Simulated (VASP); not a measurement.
OSZICAR of a VASP run on Nb2O5 (space group C2/m):

OSZICAR:
```
       N       E                     dE             d eps       ncg     rms          rms(c)
DAV:   1     0.584980299475E+03    0.58498E+03   -0.32223E+04  5816   0.172E+03
DAV:   2    -0.839580772844E+02   -0.66894E+03   -0.65916E+03  8100   0.626E+02
DAV:   3    -0.132888540834E+03   -0.48930E+02   -0.48786E+02  8416   0.156E+02
DAV:   4    -0.137467687238E+03   -0.45791E+01   -0.45743E+01 10144   0.395E+01
DAV:   5    -0.137604280598E+03   -0.13659E+00   -0.13658E+00  9103   0.543E+00    0.276E+01
DAV:   6    -0.107034939907E+03    0.30569E+02   -0.69280E+01  9062   0.623E+01    0.703E+00
DAV:   7    -0.990726900017E+02    0.79622E+01   -0.47950E+00  6857   0.136E+01    0.373E+00
DAV:   8    -0.102956509059E+03   -0.38838E+01   -0.20764E+00  7357   0.110E+01    0.166E+00
DAV:   9    -0.991390217260E+02    0.38175E+01   -0.13370E+00  6339   0.899E+00    0.549E-01
DAV:  10    -0.998299843859E+02   -0.69096E+00   -0.30332E-01  7391   0.419E+00    0.407E-01
DAV:  11    -0.997683227974E+02    0.61662E-01   -0.37855E-02  8370   0.172E+00    0.341E-01
DAV:  12    -0.999240527345E+02   -0.15573E+00   -0.82966E-02  6684   0.245E+00    0.624E-02
DAV:  13    -0.999286853671E+02   -0.46326E-02   -0.10852E-02  7231   0.972E-01    0.536E-02
DAV:  14    -0.999297656233E+02   -0.10803E-02   -0.35041E-03  7238   0.555E-01    0.259E-02
DAV:  15    -0.999321323686E+02   -0.23667E-02   -0.81740E-04  8814   0.269E-01    0.271E-02
DAV:  16    -0.999321708251E+02   -0.38456E-04   -0.16287E-04  7876   0.108E-01    0.122E-02
DAV:  17    -0.999321283732E+02    0.42452E-04   -0.18297E-04  7213   0.110E-01    0.164E-02
DAV:  18    -0.999322619101E+02   -0.13354E-03   -0.41060E-05  7353   0.555E-02    0.555E-03
DAV:  19    -0.999322722196E+02   -0.10310E-04   -0.70425E-06  8965   0.183E-02    0.309E-03
DAV:  20    -0.999322738678E+02   -0.16481E-05   -0.26846E-07  5797   0.480E-03    0.259E-03
DAV:  21    -0.999322749828E+02   -0.11150E-05   -0.18987E-06  7189   0.118E-02    0.130E-03
DAV:  22    -0.999322768146E+02   -0.18319E-05   -0.10285E-06  6561   0.882E-03    0.483E-04
DAV:  23    -0.999322769225E+02   -0.10791E-06   -0.61392E-08  5110   0.275E-03    0.527E-04
DAV:  24    -0.999322769070E+02    0.15504E-07   -0.20066E-08  4918   0.168E-03
   1 F= -.99932277E+02 E0= -.99932277E+02  d E =0.000000E+00
       N       E                     dE             ncg
```

Task: Which electronic solver shows in the log?

Result: It is blocked Davidson (ALGO = Normal, or the opening steps of other solvers). The INCAR had ALGO = Normal.

Task: Can the final energy be trusted as converged?

Result: The calculation finished and met its thresholds. It stopped with EDIFF = 1E-7, NELM = 100 (r2SCAN meta-GGA, plane waves, VASP's PBE PAW potentials (set 64)).

The structure comes from a computed database's Nb2O5 entry (C2/m); how it stands against other phases isn't given here. It was relaxed first.
